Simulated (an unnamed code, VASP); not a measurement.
# MgO: VASP beside the unnamed code

Aim: how closely do two programs agree when they are given the same cell, functional and k mesh? The cell is taken from a series of runs on this material, whose earlier steps may have relaxed, scaled, displaced or heated it; both programs get it as it stands.

Main program and level: unnamed code; plane waves, with VASP 6.6.1 beside it; HSE06.

## Step 1: The starting structure

It takes space group I4/mmm (No. 139, tetragonal). Conventional cell: a = 2.951 Å, b = 2.951 Å, c = 4.242 Å, α = 90.00°, β = 90.00°, γ = 90.00°. Nearest to Mg lie 6 O at 2.09 to 2.12 Å. O has 6 Mg at 2.09 to 2.12 Å nearest. Farther neighbours and most contacts between anions are not listed.

Coordinates:

```xyz
4
Lattice="2.9507 0.0000 0.0000 0.0000 2.9507 0.0000 0.0000 0.0000 4.2418" Properties=species:S:1:pos:R:3 pbc="T T T"
Mg    0.0000    0.0000    0.0000
Mg    1.4754    1.4754    2.1209
O     0.0000    0.0000    2.1209
O     1.4754    1.4754    0.0000
```

## Step 2: VASP: single point, HSE06

With cell and atoms fixed, the geometry can't cause a difference; cores, projectors, grids and the points listed under the comparison can.

Lines of VASP's logs that name or quote its potential files are left out.

The run reads the wave functions of an earlier VASP run, which isn't shown here.

INCAR reads:

```
SYSTEM = MgO
PREC = Accurate
ENCUT = 520
EDIFF = 1E-06
NELM = 100
ISMEAR = -1
SIGMA = 0.02
LREAL = .FALSE.
ALGO = Normal
LHFCALC = .TRUE.
AEXX = 0.25
GGA = PE
HFSCREEN = 0.208
LASPH = .TRUE.
NBANDS = 14
PRECFOCK = Fast
LORBIT = 11
LWAVE = .FALSE.
LCHARG = .FALSE.
KPAR = 8
ISIF = 2
```

POSCAR reads:

```
MgO
1.0
    2.9507326200      0.0000000000      0.0000000000
    0.0000000000      2.9507326200      0.0000000000
    0.0000000000      0.0000000000      4.2417851735
Mg O
2 2
Direct
    0.0000000000      0.0000000000      0.0000000000
    0.5000000000      0.5000000000      0.5000000000
    0.0000000000      0.0000000000      0.5000000000
    0.5000000000      0.5000000000      0.0000000000
```

KPOINTS reads:

```
Automatic mesh
0
Gamma
6 6 5
0 0 0
```

PAW data sets: Mg and O (PBE family, release 64).

On the command line:

```
mpirun -np 8 vasp_std
```

Numbers of over 12 decimals in the logs are rounded to 6 here.

Log:

```text
[banner, memory and clock lines left out]
running    8 mpi-ranks, on    1 nodes
 distrk:  each k-point on    1 cores,    8 groups
 distr:  one band on    1 cores,    1 groups

 POSCAR found type information on POSCAR MgO
 POSCAR found :  2 types and       4 ions
|                                                                             |
|           W    W    AA    RRRRR   N    N  II  N    N   GGGG   !!!           |
|           W    W   A  A   R    R  NN   N  II  NN   N  G    G  !!!           |
|           W    W  A    A  R    R  N N  N  II  N N  N  G       !!!           |
|           W WW W  AAAAAA  RRRRR   N  N N  II  N  N N  G  GGG   !            |
|           WW  WW  A    A  R   R   N   NN  II  N   NN  G    G                |
|           W    W  A    A  R    R  N    N  II  N    N   GGGG   !!!           |
|                                                                             |
|     For optimal performance we recommend to set                             |
|       NCORE = 2 up to number-of-cores-per-socket                            |
|     NCORE specifies how many cores store one orbital (NPAR=cpu/NCORE).      |
|     This setting can greatly improve the performance of VASP for DFT.       |
|     The default, NCORE=1 might be grossly inefficient on modern             |
|     multi-core architectures or massively parallel machines. Do your        |
|     Unfortunately you need to use the default for GW and RPA                |
|     calculations (for HF NCORE is supported but not extensively tested      |
|     yet).                                                                   |
|                                                                             |

 LDA part: xc-table for (Slater+PW92), standard interpolation
 found WAVECAR, reading the header
 POSCAR, INCAR and KPOINTS ok, starting setup
 FFT: planning ... GRIDC
 FFT: planning ... GRID_SOFT
 FFT: planning ... GRID
 reading WAVECAR
 the WAVECAR file was read successfully
 initial charge from wavefunction
 entering main loop
       N       E                     dE             d eps       ncg     rms          rms(c)
DAV:   1    -0.284130466877E+02   -0.28413E+02   -0.38555E-01   840   0.579E+00    0.421E-01
DAV:   2    -0.284167121783E+02   -0.36655E-02   -0.99016E-03   924   0.727E-01    0.273E-01
DAV:   3    -0.284156714231E+02    0.10408E-02   -0.58980E-04   960   0.204E-01    0.173E-01
DAV:   4    -0.284154074073E+02    0.26402E-03   -0.11611E-04   906   0.100E-01    0.109E-01
DAV:   5    -0.284153091071E+02    0.98300E-04   -0.26977E-05   942   0.631E-02    0.631E-02
DAV:   6    -0.284152764890E+02    0.32618E-04   -0.13701E-05   912   0.454E-02    0.356E-02
DAV:   7    -0.284152654600E+02    0.11029E-04   -0.38604E-06   924   0.240E-02    0.207E-02
DAV:   8    -0.284152618004E+02    0.36596E-05   -0.13551E-06   630   0.140E-02    0.125E-02
DAV:   9    -0.284152607288E+02    0.10715E-05   -0.62355E-07   492   0.100E-02    0.743E-03
DAV:  10    -0.284152601319E+02    0.59689E-06   -0.18865E-07   474   0.563E-03
   1 F= -.28415260E+02 E0= -.28415260E+02  d E =-.320753E-12
```

Parts of OUTCAR (step 2):

```text
ion  position               nearest neighbor table
   1  0.000  0.000  0.000-   4 2.09   4 2.09   4 2.09   4 2.09   3 2.12   3 2.12   2 2.98   2 2.98
                             2 2.98   2 2.98   2 2.98   2 2.98   2 2.98   2 2.98
   2  0.500  0.500  0.500-   3 2.09   3 2.09   3 2.09   3 2.09   4 2.12   4 2.12   1 2.98   1 2.98
                             1 2.98   1 2.98   1 2.98   1 2.98   1 2.98   1 2.98
   3  0.000  0.000  0.500-   2 2.09   2 2.09   2 2.09   2 2.09   1 2.12   1 2.12
   4  0.500  0.500  0.000-   1 2.09   1 2.09   1 2.09   1 2.09   2 2.12   2 2.12

  LATTYP: Found a simple tetragonal cell.
 ALAT       =     2.9507326200
 C/A-ratio  =     1.4375362731

 Subroutine GETGRP returns: Found 16 space group operations
 (whereof 16 operations were pure point group operations)

The static configuration has the point symmetry D_4h.

 Found     30 irreducible k-points:

   k-points           NKPTS =     30   k-points in BZ     NKDIM =    180   number of bands    NBANDS=     14

   dimension x,y,z NGX =    24 NGY =   24 NGZ =   32
   dimension x,y,z NGXF=    48 NGYF=   48 NGZF=   64

   ENCUT  =  520.0 eV  38.22 Ry    6.18 a.u.   5.49  5.49  7.89*2*pi/ulx,y,z

   NELECT =      16.0000    total number of electrons

 k-points in reciprocal lattice and weights: Automatic mesh
   0.00000000  0.00000000  0.00000000       0.006
   0.16666667  0.00000000  0.00000000       0.022
   0.33333333  0.00000000  0.00000000       0.022
   0.50000000  0.00000000  0.00000000       0.011
   0.16666667  0.16666667  0.00000000       0.022
   0.33333333  0.16666667  0.00000000       0.044
   0.50000000  0.16666667  0.00000000       0.022
   0.33333333  0.33333333  0.00000000       0.022
   0.50000000  0.33333333  0.00000000       0.022
[...]
0.50000000  0.33333333  0.40000000       0.044
   0.50000000  0.50000000  0.40000000       0.011

  exchange ACFDT corr.  =         0.00000000  see jH, gK, PRB 81, 115126

 average (electrostatic) potential at core
       1 -30.6560       2 -30.6560       3 -63.3456       4 -63.3456

 E-fermi :   2.5297

 k-point     1 :       0.0000    0.0000    0.0000
  band No.  band energies     occupation
    ...
      4       0.5854      2.00000
      5       0.5854      2.00000
      6       2.0082      2.00000
      7       2.0082      2.00000
      8       2.0544      2.00000
      9       8.5837      0.00000
     10      13.0133      0.00000
     11      14.0286      0.00000
     12      17.3684      0.00000
     13      19.7338      0.00000
    ...

 k-point     2 :       0.1667    0.0000    0.0000
  band No.  band energies     occupation
    ...
      4      -0.2234      2.00000
      5       0.6834      2.00000
      6       0.9285      2.00000
      7       1.8033      2.00000
      8       1.9198      2.00000
      9       9.6729      0.00000
     10      13.6710      0.00000
     11      15.0222      0.00000
     12      17.0413      0.00000
     13      17.8991      0.00000
    ...

 k-point     3 :       0.3333    0.0000    0.0000
  band No.  band energies     occupation
    ...
      4      -1.3130      2.00000
      5      -0.8122      2.00000
      6       0.9515      2.00000
      7       1.0297      2.00000
      8       1.6703      2.00000
      9      11.6791      0.00000
     10      14.3789      0.00000
     11      16.1461      0.00000
     12      16.3065      0.00000
     13      16.7853      0.00000
    ...

  Total        0.3784401      0.3784401     -0.4175579      0.0000000     -0.0000000     -0.0000000
  in kB       16.4172110     16.4172110    -18.1141910      0.0000000     -0.0000000     -0.0000000
  external PRESSURE =       4.9067437 kB  Pullay stress =       0.0000000 kB

  energy-cutoff  :      520.00
  volume of cell :       36.93
      direct lattice vectors                 reciprocal lattice vectors
     2.950732620  0.000000000  0.000000000     0.338898887  0.000000000  0.000000000
     0.000000000  2.950732620  0.000000000     0.000000000  0.338898887  0.000000000
     0.000000000  0.000000000  4.241785174     0.000000000  0.000000000  0.235749799

 POSITION                                       TOTAL-FORCE (eV/Angst)
 -----------------------------------------------------------------------------------
      0.00000      0.00000      0.00000         0.000000     -0.000000     -0.000000
      1.47537      1.47537      2.12089        -0.000000      0.000000      0.000000
      0.00000      0.00000      2.12089        -0.000000      0.000000      0.000000
      1.47537      1.47537      0.00000        -0.000000      0.000000      0.000000
 -----------------------------------------------------------------------------------
    total drift:                                0.000022      0.000032     -0.000184

  FREE ENERGIE OF THE ION-ELECTRON SYSTEM (eV)
  ---------------------------------------------------
  free  energy   TOTEN  =       -28.4152601319 eV

  energy  without entropy=      -28.4152601319  energy(sigma->0) =      -28.41526013

 total charge
# of ion       s       p       d       tot
------------------------------------------
    1        0.146   0.181   0.080   0.407
    2        0.146   0.181   0.080   0.407
    3        1.547   3.592   0.000   5.139
    4        1.547   3.592   0.000   5.139
--------------------------------------------------
tot          3.385   7.546   0.160  11.091

[... 3 further parts left out ...]
```

The run ends at a pressure of 0.49 GPa.

[end of part 1 of 2]

[Lines on the potential files, build, host, timing and source positions are cut from VASP's logs without a mark.]

[Logs are printed without paths, hosts, clocks, repeated set-up lines and the standing remarks that a program may print on its own settings, such as how far it seeks lower states.]

[Hosts, paths, dates, database ids (printed as entryN), source tags and the programs' standing remarks are cut or masked in the printed files.]

[VASP runs that did not converge can be left out without a line of their own.]
